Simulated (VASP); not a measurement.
# EuBrO (P4/nmm) in VASP: single point with PBEsol

Aim: the single point of EuBrO with PBEsol.

All numbers are computed with VASP 6.6.1; they aren't measurements. Logs are shortened: lines on timing, memory, paths and dates and some standing lists are left out, and cuts for length are marked.

## (1) The cell of the first run

Symmetry: P4/nmm, No. 129, tetragonal system. Conventional cell: a = 4.121 Å, b = 4.121 Å, c = 7.266 Å, α = 90.00°, β = 90.00°, γ = 90.00°. Within 3.4 Å of Eu (site symmetry 4mm) lie 4 O at 2.55 Å and 5 Br at 3.10 to 3.23 Å. O (site symmetry -4m2) has 4 Eu at 2.55 Å and 4 O at 2.91 Å and 4 Br at 3.27 Å within 3.4 Å. Br (site symmetry 4mm) has 6 Eu at 3.10 to 4.04 Å and 4 O at 3.27 Å and 8 Br at 3.64 to 4.12 Å within 4.2 Å.

## (2) Single point, PBEsol, collinear spin, antiferromagnetic start

The input, INCAR:

```
  PREC = Accurate
  ENCUT = 520
  EDIFF = 1E-6
  ISMEAR = 0
  SIGMA = 0.05
  LREAL = False
  LASPH = True
  NELM = 150
  ALGO = Normal
  ISIF = 2
  LWAVE = False
  LCHARG = True
  ISPIN = 2
  MAGMOM = 6 -6 0 0 0 0
  LORBIT = 11
  LMAXMIX = 6
  GGA = PS
  LELF = True
  LVHAR = True
  NBANDS = 43
```

The input, KPOINTS:

```
regular mesh
0
Gamma
  5 5 3
```

The input, POSCAR:

```
EuBrO
1.0
    4.1213098800      0.0000000000      0.0000000000
    0.0000000000      4.1213098800      0.0000000000
    0.0000000000      0.0000000000      7.2659395000
Eu O Br
2 2 2
Direct
    0.5000000000      0.0000000000      0.2058000000
    0.0000000000      0.5000000000      0.7942000000
    0.0000000000      0.0000000000      0.0000000000
    0.5000000000      0.5000000000      0.0000000000
    0.5000000000      0.0000000000      0.6497000000
    0.0000000000      0.5000000000      0.3503000000
```

Potentials or basis: VASP PAW PBE potentials, release 64 (Eu, O, Br).

On the command line:

```sh
cat potpaw_PBE.64/Eu/POTCAR potpaw_PBE.64/O/POTCAR potpaw_PBE.64/Br/POTCAR > POTCAR
mpirun -np 1 vasp_std > vasp.out
```

OUTCAR:

```text
PREC = Accurate
   ENCUT = 520
   EDIFF = 1E-6
   ISMEAR = 0
   LREAL = False
   LASPH = True
   NELM = 150
   ISIF = 2
   ISPIN = 2
   LORBIT = 11
   GGA = PS

 ion  position               nearest neighbor table
   1  0.500  0.000  0.206-   3 2.55   4 2.55   4 2.55   3 2.55   6 3.10   6 3.10   6 3.10   6 3.10

   2  0.000  0.500  0.794-   3 2.55   4 2.55   3 2.55   4 2.55   5 3.10   5 3.10   5 3.10   5 3.10

   3  0.000  0.000  0.000-   2 2.55   2 2.55   1 2.55   1 2.55
   4  0.500  0.500  0.000-   2 2.55   2 2.55   1 2.55   1 2.55
   5  0.500  0.000  0.650-   2 3.10   2 3.10   2 3.10   2 3.10
   6  0.000  0.500  0.350-   1 3.10   1 3.10   1 3.10   1 3.10

  LATTYP: Found a simple tetragonal cell.
 ALAT       =     4.1213098800
 C/A-ratio  =     1.7630170289

  Lattice vectors:

 A1 = (   4.1213098800,   0.0000000000,   0.0000000000)
 A2 = (   0.0000000000,   4.1213098800,   0.0000000000)
 A3 = (   0.0000000000,   0.0000000000,   7.2659395000)

Analysis of symmetry for initial positions (statically):
=====================================================================
 Subroutine PRICEL returns:
 Original cell was already a primitive cell.

 Routine SETGRP: Setting up the symmetry group for a
 simple tetragonal supercell.

 Subroutine GETGRP returns: Found 16 space group operations
 (whereof  8 operations were pure point group operations)
 out of a pool of 16 trial point group operations.

The static configuration has the point symmetry D_2d.
 The point group associated with its full space group is D_4h.

Analysis of symmetry for dynamics (positions and initial velocities):
=====================================================================
 Subroutine PRICEL returns:
 Original cell was already a primitive cell.

 Routine SETGRP: Setting up the symmetry group for a
 simple tetragonal supercell.

 Subroutine GETGRP returns: Found 16 space group operations
 (whereof  8 operations were pure point group operations)
 out of a pool of 16 trial point group operations.

The dynamic configuration has the point symmetry D_2d.
 The point group associated with its full space group is D_4h.

Analysis of structural, dynamic, and magnetic symmetry:
=====================================================================
 Subroutine PRICEL returns:
 Original cell was already a primitive cell.

 Routine SETGRP: Setting up the symmetry group for a
 simple tetragonal supercell.

 Subroutine GETGRP returns: Found 16 space group operations
 (whereof  8 operations were pure point group operations)
 out of a pool of 16 trial point group operations.

The overall configuration has the point symmetry D_2d.
 The point group associated with its full space group is D_4h.

 Subroutine INISYM returns: Found 16 space group operations
 (whereof  8 operations are pure point group operations),
 and found     1 'primitive' translations

----------------------------------------------------------------------------------------

                                     Primitive cell

  volume of cell :     123.4134

  direct lattice vectors                    reciprocal lattice vectors
     4.121309880  0.000000000  0.000000000     0.242641303  0.000000000  0.000000000
     0.000000000  4.121309880  0.000000000     0.000000000  0.242641303  0.000000000
     0.000000000  0.000000000  7.265939500     0.000000000  0.000000000  0.137628451

  length of vectors
     4.121309880  4.121309880  7.265939500     0.242641303  0.242641303  0.137628451

  position of ions in fractional coordinates (direct lattice)
     0.500000000  0.000000000  0.205800000
     0.000000000  0.500000000  0.794200000
     0.000000000  0.000000000  0.000000000
     0.500000000  0.500000000  0.000000000
     0.500000000  0.000000000  0.649700000
     0.000000000  0.500000000  0.350300000

  ion indices of the primitive-cell ions
   primitive index   ion index
                 1           1
                 2           2
                 3           3
                 4           4
                 5           5
[... 41 lines left out ...]
  0.400000  0.400000  0.333333      8.000000
   k-points           NKPTS =     12   k-points in BZ     NKDIM =     12   number of bands    NBANDS=     43
   number of dos      NEDOS =    301   number of ions     NIONS =      6
   total plane-waves  NPLWV =  55296
   dimension x,y,z NGX =    32 NGY =   32 NGZ =   54
   dimension x,y,z NGXF=    64 NGYF=   64 NGZF=  108
   ions per type =               2   2   2
   NGX,Y,Z   is equivalent  to a cutoff of  12.91, 12.91, 12.36 a.u.
   NGXF,Y,Z  is equivalent  to a cutoff of  25.82, 25.82, 24.71 a.u.
 SYSTEM =  unknown system
   PREC   = accura    normal or accurate (medium, high low for compatibility)
   ISTART =      0    job   : 0-new  1-cont  2-samecut
   ICHARG =      2    charge: 1-file 2-atom 10-const
   ISPIN  =      2    spin polarized calculation?
   LNONCOLLINEAR =      F non collinear calculations
   LSORBIT =      F    spin-orbit coupling
   LASPH  =      T    aspherical Exc in radial PAW
   ENCUT  =  520.0 eV  38.22 Ry    6.18 a.u.   7.66  7.66 13.51*2*pi/ulx,y,z
   NELM   =    150;   NELMIN=  2; NELMDL= -5     # of ELM steps
   EDIFF  = 0.1E-05   stopping-criterion for ELM
   LREAL  =      F    real-space projection
   EDIFFG = 0.1E-04   stopping-criterion for IOM
   NSW    =      0    number of steps for IOM
   IBRION =     -1    ionic relax: 0-MD 1-quasi-New 2-CG
   NFREE  =      0    steps in history (QN), initial steepest desc. (CG)
   ISIF   =      2    stress and relaxation
   ISYM   =      2    0-nonsym 1-usesym 2-fastsym
   POTIM  = 0.5000    time-step for ionic-motion
   TEBEG  =    0.0;   TEEND  =   0.0 temperature during run
   PSTRESS=    0.0 pullay stress
   NELECT =      60.0000    total number of electrons
   NUPDOWN=      -1.0000    fix difference up-down
   EMIN   =  10.00;   EMAX   =-10.00  energy-range for DOS
   EFERMI =   0.00;   METHOD = LEGACY
   ISMEAR =     0;   SIGMA  =   0.05  broadening in eV -4-tet -1-fermi 0-gaus
   EFERMI_NEDOS =   21; number of points for ismear=-14 and -15
   IALGO  =     38    algorithm
   IMIX   =      4    mixing-type and parameters
     AMIX     =   0.40;   BMIX     =  1.00
     AMIX_MAG =   1.60;   BMIX_MAG =  1.00
  volume/ion in A,a.u.               =      20.57       138.81
  Fermi-wavevector in a.u.,A,eV,Ry     =   1.287274  2.432596 22.545880  1.657075
  Thomas-Fermi vector in A             =   2.419299
   LORBIT       =     11    0 simple, 1 ext, 2 COOP (PROOUT), +10 PAW based schemes
   GGA     = PS    functional components
   LHFCALC =     F    Hartree Fock is set to
   AEXX    =    0.0000 exact exchange contribution
   IVDW    =     0    specifies the selected vdW correction
   LEPSILON=     F    determine dielectric tensor
   LRPA    =     F    only Hartree local field effects (RPA)
 spin polarized calculation
 Gauss-broadening in eV      SIGMA  =   0.05
  energy-cutoff  :      520.00
  volume of cell :      123.41
 maximum number of plane-waves:      3347
 NGX is ok and might be reduce to    32
   NGX = 15   NGY = 15   NGZ = 27

 number of electron      60.0000017 magnetization      -0.0000000

 number of electron      60.0000017 magnetization       0.0000000

 Free energy of the ion-electron system (eV)
  ---------------------------------------------------
  ext. energy  EPLUGINS =         0.00000000
  ---------------------------------------------------
  free energy    TOTEN  =       -50.76222450 eV

  energy without entropy =      -50.74837785  energy(sigma->0) =      -50.75530117

 E-fermi :   2.2010     XC(G=0): -10.3001

 val. band max:        2.1988035115   @ k =   0.2000   0.0000   0.3333
 cond. band min:       2.2168678150   @ k =   0.2000   0.0000   0.3333
 fundamental gap:      0.0180643035
 Fermi energy:         2.2010343203

 spin component 1

 k-point     1 :       0.0000    0.0000    0.0000
  band No.  band energies     occupation
      1     -38.4497      1.00000
      2     -35.5776      1.00000
      3     -17.1850      1.00000
      4     -16.9474      1.00000
      5     -16.9474      1.00000
      6     -15.2942      1.00000
[... 529 lines left out ...]
     41       7.9383      0.00000
     42       8.3536      0.00000
 Fermi energy:         2.2010343203

 spin component 2

 k-point     1 :       0.0000    0.0000    0.0000
  band No.  band energies     occupation
      1     -38.4497      1.00000
      2     -35.5776      1.00000
      3     -17.1850      1.00000
      4     -16.9474      1.00000
      5     -16.9474      1.00000
      6     -15.2942      1.00000
[... 529 lines left out ...]
     41       7.9383      0.00000
     42       8.3528      0.00000
 [bands above 42 left out]

------------------------ aborting loop because EDIFF is reached ----------------------------------------

  FORCE on cell =-STRESS in cart. coord.  units (eV):
  Direction    XX          YY          ZZ          XY          YZ          ZX
  --------------------------------------------------------------------------------------
  -------------------------------------------------------------------------------------
  Total       -6.0167261     -6.0167261     -7.7133216      0.0000000      0.0000000     -0.0000000
  in kB      -78.1103360    -78.1103360   -100.1358771      0.0000000      0.0000000     -0.0000000
  external PRESSURE =     -85.4521831 kB  Pullay stress =       0.0000000 kB

 VOLUME and BASIS-vectors are now :
 -----------------------------------------------------------------------------
  energy-cutoff  :      520.00
  volume of cell :      123.41
      direct lattice vectors                 reciprocal lattice vectors
     4.121309880  0.000000000  0.000000000     0.242641303  0.000000000  0.000000000
     0.000000000  4.121309880  0.000000000     0.000000000  0.242641303  0.000000000
     0.000000000  0.000000000  7.265939500     0.000000000  0.000000000  0.137628451

 POSITION                                       TOTAL-FORCE (eV/Angst)
 -----------------------------------------------------------------------------------
      2.06065      0.00000      1.49533        -0.000000     -0.000000     -3.272302
      0.00000      2.06065      5.77061         0.000000     -0.000000      3.272302
      0.00000      0.00000      0.00000         0.000000      0.000000      0.000000
      2.06065      2.06065      0.00000         0.000000     -0.000000      0.000000
      2.06065      0.00000      4.72068        -0.000000     -0.000000     -0.629450
      0.00000      2.06065      2.54526         0.000000     -0.000000      0.629450
 -----------------------------------------------------------------------------------
    total drift:                                0.000000     -0.000000     -0.000000

  FREE ENERGIE OF THE ION-ELECTRON SYSTEM (eV)
  ---------------------------------------------------
  free  energy   TOTEN  =       -50.7622245013 eV

  energy  without entropy=      -50.7483778466  energy(sigma->0) =      -50.75530117

 total charge

# of ion       s       p       d       f       tot
--------------------------------------------------
    1        2.025   5.697   0.364   6.368  14.456
    2        2.025   5.697   0.364   6.368  14.456
    3        1.565   3.294   0.000   0.000   4.859
    4        1.565   3.294   0.000   0.000   4.859
    5        1.600   3.279   0.013   0.000   4.891
    6        1.600   3.279   0.013   0.000   4.891
--------------------------------------------------
tot         10.379  24.541   0.755  12.737  48.411

 magnetization (x)

# of ion       s       p       d       f       tot
--------------------------------------------------
    1       -0.011  -0.099   0.048   6.283   6.221
    2        0.011   0.099  -0.048  -6.283  -6.221
    3        0.000   0.000   0.000   0.000   0.000
    4        0.000   0.000   0.000   0.000   0.000
    5        0.000   0.008  -0.001   0.000   0.007
    6       -0.000  -0.008   0.001   0.000  -0.007
--------------------------------------------------
tot          0.000   0.000  -0.000   0.000  -0.000
```

Wall time 12 min (1 thread of Intel Xeon 8259CL, shared host); peak memory 0.35 GiB.

What came out:

```
Free energy                                           : -50.7622 eV
Pressure                                              : -8.5 GPa
Largest force                                         : 3.272 eV/Å
Band gap on the k mesh                                : zero (filled and empty bands overlap)
Net moment                                            : 0.00 μB per cell
Site moments                                          : Eu +6.22, -6.22; O +0.00; Br +0.01, -0.01 μB
Valence electrons inside the program's atomic spheres : Eu 14.46; O 4.86; Br 4.89
```

Forces on the atoms (eV/Å):
```
Eu   0.000  0.000 -3.272
Eu   0.000  0.000  3.272
O    0.000  0.000  0.000
O    0.000  0.000  0.000
Br   0.000  0.000 -0.629
Br   0.000  0.000  0.629
```

Caveat: the cell stands under tension; the PAW data sets were made with another functional, which shifts forces and pressure a little; spin-orbit coupling is left out, which moves the levels of the heavy elements; semilocal functionals describe open f shells poorly, which spoils levels, moments and volumes.
